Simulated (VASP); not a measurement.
# Na3Ga: single point with PBEsol

The system is Na3Ga.

```
Ga Na
1.0
     0.00000    3.76502    3.76502
     3.76502    0.00000    3.76502
     3.76502    3.76502    0.00000
Ga Na
1 3
Cartesian
  0.0000 0.0000 0.0000
  3.7650 3.7650 3.7650
  1.8825 1.8825 1.8825
  5.6475 5.6475 5.6475
```

| Quantity | Value |
| --- | --- |
| Program | VASP 6.6.1 |
| Task | single point |
| Functional | PBEsol |
| Potentials or basis | VASP PAW PBE potentials, release 64 (Ga_d, Na_pv) |
| Cutoff | 500 eV |
| k mesh | 5 × 5 × 5 |
| Occupations | fermi-dirac, width 0.1 eV |
| Spin | no spin polarisation |
| Dipole correction | no |
| Further INCAR settings | ALGO = Normal; EDIFF = 1e-06; NBANDS = 25 |

* Pressure: 0.0 GPa
* Band gap on the k mesh: zero (bands 17 and 18 overlap by 1.55 eV)

Levels at points of the mesh, in eV from the Fermi level:
```
           k point  band 14  band 15  band 16  band 17  band 18  band 19  band 20  band 21
(0.00, 0.00, 0.00)   -14.60    -6.24     0.85     1.14     1.14     1.14     3.68     3.68
```

It took 20 s on 1 thread of Intel(R) Xeon(R) Platinum 8259CL CPU @ 2.50GHz (Skylake/Cascade Lake), with other jobs on the host, peak memory 0.24 GiB.

Caveat: the PAW data sets were made with another functional, which shifts forces and pressure a little.
